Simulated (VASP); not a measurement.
# How uniaxial stress along [111] changes InAs (F-43m)

Strain engineering needs slopes: what does uniaxial stress along [111] do to the lattice and the band edges of InAs?

Program: VASP 6.6.1. Level of theory: PBEsol; plane waves and PAW (In_d, As), in the first sound run; inputs show where later runs differ. Results are calculated unless marked as measured.

## (1) Set-up

The structure is cubic, space group F-43m (No. 216). Conventional cell: a = 6.058 Å, b = 6.058 Å, c = 6.058 Å, α = 90.00°, β = 90.00°, γ = 90.00°. In has 4 As at 2.62 Å nearest. Nearest to As lie 4 In at 2.62 Å. Farther neighbours are not listed.

## (2) Relax the crystal, PBEsol

The series starts from the cell that this level prefers, so that zero strain is near zero stress.

This step took 2 runs in a row; the last is shown.

Level: PBEsol; plane waves and PAW (In_d, As).

INCAR reads:

```
SYSTEM = InAs
PREC = Accurate
ENCUT = 450
EDIFF = 1E-07
NELM = 120
ISMEAR = 0
SIGMA = 0.02
LREAL = .FALSE.
ALGO = Normal
GGA = PS
NBANDS = 15
LASPH = .TRUE.
LORBIT = 11
LWAVE = .FALSE.
LCHARG = .FALSE.
KPAR = 16
IBRION = 2
NSW = 40
ISIF = 3
EDIFFG = -0.005
POTIM = 0.4
```

POSCAR reads:

```
InAs
1.0
    0.0000000000      3.0456045430      3.0456045430
    3.0456045430      0.0000000000      3.0456045430
    3.0456045430      3.0456045430      0.0000000000
In As
1 1
Direct
    0.0000000000      0.0000000000      0.0000000000
    0.2500000000      0.2500000000      0.2500000000
```

KPOINTS reads:

```
Automatic mesh
0
Gamma
9 9 9
0 0 0
```

Potentials, in the order of the species: In_d and As (PBE family, release 64).

Command:

```console
$ mpirun -np 16 vasp_std
```

The program printed:

```text
[banner, memory and clock lines left out]
running   16 mpi-ranks, on    1 nodes
[...]
|                                                                             |
|           W    W    AA    RRRRR   N    N  II  N    N   GGGG   !!!           |
|           W    W   A  A   R    R  NN   N  II  NN   N  G    G  !!!           |
|           W    W  A    A  R    R  N N  N  II  N N  N  G       !!!           |
|           W WW W  AAAAAA  RRRRR   N  N N  II  N  N N  G  GGG   !            |
|           WW  WW  A    A  R   R   N   NN  II  N   NN  G    G                |
|           W    W  A    A  R    R  N    N  II  N    N   GGGG   !!!           |
|                                                                             |
|     For optimal performance we recommend to set                             |
|       NCORE = 2 up to number-of-cores-per-socket                            |
|     NCORE specifies how many cores store one orbital (NPAR=cpu/NCORE).      |
|     This setting can greatly improve the performance of VASP for DFT.       |
[...]
|     You enforced a specific xc type in the INCAR file but a different       |
|     [... a line on the potential file left out ...]
|     I HOPE YOU KNOW WHAT YOU ARE DOING!                                     |
|                                                                             |

 LDA part: xc-table for (Slater+PW92), standard interpolation
 POSCAR, INCAR and KPOINTS ok, starting setup
[...]
entering main loop
       N       E                     dE             d eps       ncg     rms          rms(c)
DAV:   1     0.105999339067E+03    0.10600E+03   -0.77527E+03  1050   0.116E+03
DAV:   2    -0.172912698449E+01   -0.10773E+03   -0.10374E+03  1127   0.283E+02
DAV:   3    -0.860209019903E+01   -0.68730E+01   -0.68405E+01  1372   0.745E+01
DAV:   4    -0.877300027284E+01   -0.17091E+00   -0.17088E+00  1349   0.133E+01
[...]
DAV:  12    -0.848898196075E+01    0.26134E-08   -0.57608E-06  1183   0.252E-02    0.840E-03
DAV:  13    -0.848898207491E+01   -0.11416E-06   -0.11745E-06  1407   0.598E-03    0.393E-03
DAV:  14    -0.848898201898E+01    0.55929E-07   -0.64298E-08   967   0.256E-03
   1 F= -.84889820E+01 E0= -.84889609E+01  d E =-.848898E+01
[...]
reached required accuracy - stopping structural energy minimisation
```

It took 12 s on 16 MPI ranks of AMD EPYC 7R43, shared host; peak memory 2.5 GiB.

The logs omit lines about the potential files and the build; timing stands in the text.

Parts of OUTCAR (step 2):

```text
  Total        0.0020639      0.0020639      0.0020639      0.0000000      0.0000000     -0.0000000
  in kB        0.0585261      0.0585261      0.0585261      0.0000000      0.0000000     -0.0000000
  external PRESSURE =       0.0585261 kB  Pullay stress =       0.0000000 kB

 POSITION                                       TOTAL-FORCE (eV/Angst)
 -----------------------------------------------------------------------------------
      0.00000      0.00000      0.00000        -0.000000     -0.000000     -0.000000
      1.52280      1.52280      1.52280         0.000000      0.000000      0.000000
 -----------------------------------------------------------------------------------
    total drift:                                0.000000      0.000000      0.000000

  FREE ENERGIE OF THE ION-ELECTRON SYSTEM (eV)
  ---------------------------------------------------
  free  energy   TOTEN  =        -8.4889820190 eV

  energy  without entropy=       -8.4889396974  energy(sigma->0) =       -8.48896086

 reached required accuracy - stopping structural energy minimisation

[... 3 further parts left out ...]
[key lines of the parts left out:]
E-fermi :   4.1613
```

This run gave:

| Item | Value |
| --- | --- |
| energy(sigma→0) of the program | -8.4890 eV |
| stress, compression positive | 0.01 along [111], 0.01 across it (mean), GPa |
| volume | 56.500 Å³ |
| ionic steps | 1 |

## (3) Strain across the axis, PBEsol

One member in full: the axis is strained by -1 %, and the two directions across it are strained alike until their mean stress is under 0.012 GPa or five steps are spent.

This step took 3 runs, each at a new trial strain with the atoms of the one before; the last is shown.

Level: PBEsol; plane waves and PAW (In_d, As); cell typed or built by script.

INCAR: that of step 2 with these lines changed.

```diff
@@ -15,7 +15,7 @@
 LCHARG = .FALSE.
-KPAR = 16
-IBRION = 2
-NSW = 40
-ISIF = 3
-EDIFFG = -0.005
-POTIM = 0.4
+KPAR = 4
+IBRION = 1
+NSW = 25
+ISIF = 2
+EDIFFG = -0.004
+POTIM = 0.3
```

POSCAR reads:

```
InAs
1.0
   -0.0254797280      3.0278883610      3.0278883610
    3.0278883610     -0.0254797280      3.0278883610
    3.0278883610      3.0278883610     -0.0254797280
In As
1 1
Direct
    0.9992219462      0.9992219462      0.9992219462
    0.2507780538      0.2507780538      0.2507780538
```

KPOINTS is that of step 2.

Command:

```console
$ mpirun -np 4 vasp_std
```

The program printed:

```text
[banner, memory and clock lines left out]
running    4 mpi-ranks, on    1 nodes
[...]
[... a notice as in an earlier step ...]

 LDA part: xc-table for (Slater+PW92), standard interpolation
 POSCAR, INCAR and KPOINTS ok, starting setup
[...]
entering main loop
       N       E                     dE             d eps       ncg     rms          rms(c)
DAV:   1     0.107178052966E+03    0.10718E+03   -0.76251E+03  2557   0.115E+03
DAV:   2    -0.158002797757E+01   -0.10876E+03   -0.10502E+03  2753   0.286E+02
DAV:   3    -0.859438691437E+01   -0.70144E+01   -0.69802E+01  3264   0.757E+01
DAV:   4    -0.877341848351E+01   -0.17903E+00   -0.17899E+00  3270   0.136E+01
[...]
DAV:  12    -0.848749605933E+01    0.18750E-06   -0.57597E-06  3028   0.282E-02    0.734E-03
DAV:  13    -0.848749616877E+01   -0.10944E-06   -0.12404E-06  3362   0.607E-03    0.316E-03
DAV:  14    -0.848749610273E+01    0.66036E-07   -0.63677E-08  2325   0.257E-03
   1 F= -.84874961E+01 E0= -.84874959E+01  d E =-.848750E+01
 BRION: g(F)=  0.540E-06 g(S)=  0.000E+00
 reached required accuracy - stopping structural energy minimisation
```

The job ended after 39 s (4 MPI ranks; peak memory 0.68 GiB).

OUTCAR, selected parts (step 3):

```text
  Total        0.0992698      0.0992698      0.0992698      0.0970220      0.0970220      0.0970220
  in kB        2.8289866      2.8289866      2.8289866      2.7649269      2.7649269      2.7649269
  external PRESSURE =       2.8289866 kB  Pullay stress =       0.0000000 kB

 POSITION                                       TOTAL-FORCE (eV/Angst)
 -----------------------------------------------------------------------------------
      6.02561      6.02561      6.02561         0.001763      0.001763      0.001763
      1.51227      1.51227      1.51227        -0.001763     -0.001763     -0.001763
 -----------------------------------------------------------------------------------
    total drift:                                0.000190      0.000190      0.000190

  FREE ENERGIE OF THE ION-ELECTRON SYSTEM (eV)
  ---------------------------------------------------
  free  energy   TOTEN  =        -8.4874961027 eV

  energy  without entropy=       -8.4874956801  energy(sigma->0) =       -8.48749589

[... 1 part as in an earlier step ...]

[... 3 further parts left out ...]
[key lines of the parts left out:]
E-fermi :   4.2205
```

Numbers from this step:

* energy(sigma→0) of the program: -8.4875 eV
* stress, compression positive: 0.84 along [111], 0.01 across it (mean), GPa
* ionic steps: 1

## (4) Band edges, HSE06

Short lines in KPOINTS_OPT sample the zone centre along and across the axis, for masses, and the other valleys.

Level: HSE06; plane waves and PAW (In_d, As); cell typed or built by script.

INCAR reads:

```
SYSTEM = InAs
PREC = Accurate
ENCUT = 450
EDIFF = 1E-06
NELM = 100
ISMEAR = 0
SIGMA = 0.02
LREAL = .FALSE.
ALGO = Normal
LHFCALC = .TRUE.
AEXX = 0.25
GGA = PE
HFSCREEN = 0.2
LASPH = .TRUE.
NBANDS = 14
PRECFOCK = Fast
LWAVE = .FALSE.
LCHARG = .FALSE.
KPAR = 4
```

POSCAR is that of step 3.

KPOINTS reads:

```
Automatic mesh
0
Gamma
4 4 4
0 0 0
```

KPOINTS_OPT reads:

```
Line mode
6
Line-mode
Reciprocal
  0.00000000   0.00000000   0.00000000
  0.02770564   0.02770564   0.02770564

  0.00000000   0.00000000   0.00000000
 -0.01718123   0.01718123   0.00000000

  0.31000000   0.31000000   0.00000000
  0.50000000   0.50000000   0.00000000

  0.00000000   0.31000000   0.31000000
  0.00000000   0.50000000   0.50000000

  0.45000000   0.45000000   0.45000000
  0.50000000   0.50000000   0.50000000

  0.45000000   0.00000000   0.00000000
  0.50000000   0.00000000   0.00000000

  0.42500000   0.42500000   0.00000000
  0.42479724   0.44909517   0.02409517

  0.50000000   0.50000000   0.50000000
  0.48281877   0.51718123   0.50000000
```

Command:

```console
$ mpirun -np 4 vasp_std
```

The program printed:

```text
[banner, memory and clock lines left out]
running    4 mpi-ranks, on    1 nodes
[...]
LDA part: xc-table for (Slater+PW92), standard interpolation
 found WAVECAR, reading the header
 POSCAR, INCAR and KPOINTS ok, starting setup
[...]
reading WAVECAR
 the WAVECAR file was read successfully
 initial charge from wavefunction
 entering main loop
       N       E                     dE             d eps       ncg     rms          rms(c)
DAV:   1    -0.912799448486E+01   -0.91280E+01   -0.67049E-01   442   0.126E+01    0.345E+00
DAV:   2    -0.914050961282E+01   -0.12515E-01   -0.55084E-02   482   0.211E+00    0.394E+00
DAV:   3    -0.913818253436E+01    0.23271E-02   -0.33969E-03   498   0.847E-01    0.269E+00
DAV:   4    -0.913751611714E+01    0.66642E-03   -0.82341E-04   480   0.356E-01    0.172E+00
DAV:   5    -0.913738033235E+01    0.13578E-03   -0.21235E-04   438   0.163E-01    0.106E+00
DAV:   6    -0.913734471406E+01    0.35618E-04   -0.32399E-05   412   0.738E-02    0.645E-01
DAV:   7    -0.913733316301E+01    0.11551E-04   -0.77373E-06   394   0.351E-02    0.387E-01
DAV:   8    -0.913733086224E+01    0.23008E-05   -0.31314E-06   412   0.177E-02    0.233E-01
DAV:   9    -0.913733108428E+01   -0.22204E-06   -0.11384E-06   310   0.937E-03
   1 F= -.91373311E+01 E0= -.91373311E+01  d E =-.554560E-33
 Start KPOINTS_OPT (optional k-point list driver)
k-point batch [1-13\48]
       N       E                     dE             ncg
DAV:   1     0.394248621334E+03   -0.25989E+03      364
DAV:   2    -0.137005696024E+04   -0.17643E+04      364
DAV:   3    -0.151405722879E+04   -0.14400E+03      472
DAV:   4    -0.152152994817E+04   -0.74727E+01      446
DAV:   5    -0.152166947050E+04   -0.13952E+00      498
DAV:   6    -0.152167204337E+04   -0.25729E-02      490
DAV:   7    -0.152167208631E+04   -0.42935E-04      498
DAV:   8    -0.152167208687E+04   -0.56401E-06      354
[...]
k-point batch [40-48\48]
       N       E                     dE             ncg
DAV:   1     0.219935408362E+04   -0.45275E+04      258
DAV:   2     0.100469948245E+04   -0.11947E+04      264
DAV:   3     0.912636257444E+03   -0.92063E+02      324
DAV:   4     0.909657187998E+03   -0.29791E+01      338
DAV:   5     0.909551004590E+03   -0.10618E+00      366
DAV:   6     0.909548020125E+03   -0.29845E-02      330
DAV:   7     0.909547967108E+03   -0.53017E-04      360
DAV:   8     0.909547966316E+03   -0.79109E-06      264
```

The job ended after 7.5 min (4 MPI ranks; peak memory 0.93 GiB; 30 min of CPU time).

Parts of OUTCAR (step 4):

```text
  LATTYP: Found a trigonal (rhomboedric) cell.
 ALAT       =     4.2821565910
 COS(alpha) =     0.4915675798

 Subroutine GETGRP returns: Found  6 space group operations
 (whereof  6 operations were pure point group operations)

The static configuration has the point symmetry C_3v.

 Found     13 irreducible k-points:

   k-points           NKPTS =     13   k-points in BZ     NKDIM =     64   number of bands    NBANDS=     14

   dimension x,y,z NGX =    30 NGY =   30 NGZ =   30
   dimension x,y,z NGXF=    60 NGYF=   60 NGZF=   60

   ENCUT  =  450.0 eV  33.07 Ry    5.75 a.u.   7.41  7.41  7.41*2*pi/ulx,y,z

   NELECT =      18.0000    total number of electrons

  exchange ACFDT corr.  =         0.00000000  see jH, gK, PRB 81, 115126

 E-fermi :   4.1589

 k-point     1 :       0.0000    0.0000    0.0000
  band No.  band energies     occupation
    ...
      5     -12.0675      2.00000
      6      -8.9644      2.00000
      7       3.9071      2.00000
      8       3.9071      2.00000
      9       3.9941      2.00000
     10       4.4324      0.00000
     11       8.5770      0.00000
     12       8.5770      0.00000
     13       8.7072      0.00000
     14      12.3638      0.00000

 k-point     2 :       0.2500    0.0000    0.0000
  band No.  band energies     occupation
    ...
      5     -12.0662      2.00000
      6      -8.3312      2.00000
      7       0.0510      2.00000
      8       3.3223      2.00000
      9       3.3901      2.00000
     10       5.9124      0.00000
     11       9.3481      0.00000
     12       9.4016      0.00000
     13       9.9190      0.00000
     14      13.1941      0.00000

 POSITION                                       TOTAL-FORCE (eV/Angst)
 -----------------------------------------------------------------------------------
      6.02561      6.02561      6.02561         0.010064      0.010064      0.010064
      1.51227      1.51227      1.51227        -0.010064     -0.010064     -0.010064
 -----------------------------------------------------------------------------------
    total drift:                                0.000313      0.000309      0.000258

  FREE ENERGIE OF THE ION-ELECTRON SYSTEM (eV)
  ---------------------------------------------------
  free  energy   TOTEN  =        -9.1373310843 eV

  energy  without entropy=       -9.1373310843  energy(sigma->0) =       -9.13733108

[... 1 part as in an earlier step ...]

[... 7 further parts left out ...]
```

Numbers from this step:

* energy(sigma→0) of the program: -9.1373 eV

[end of part 1 of 2]

[Lines on the potential files, build, host, timing and source positions are cut from VASP's logs without a mark.]

[Logs are printed without paths, hosts, clocks, repeated set-up lines and the standing remarks that a program may print on its own settings, such as how far it seeks lower states.]

[Hosts, paths, dates, database ids (printed as entryN), source tags and the programs' standing remarks are cut or masked in the printed files.]

[In band tables of VASP the shares of atoms and orbitals are scaled to a sum of 1 inside the atoms' spheres.]
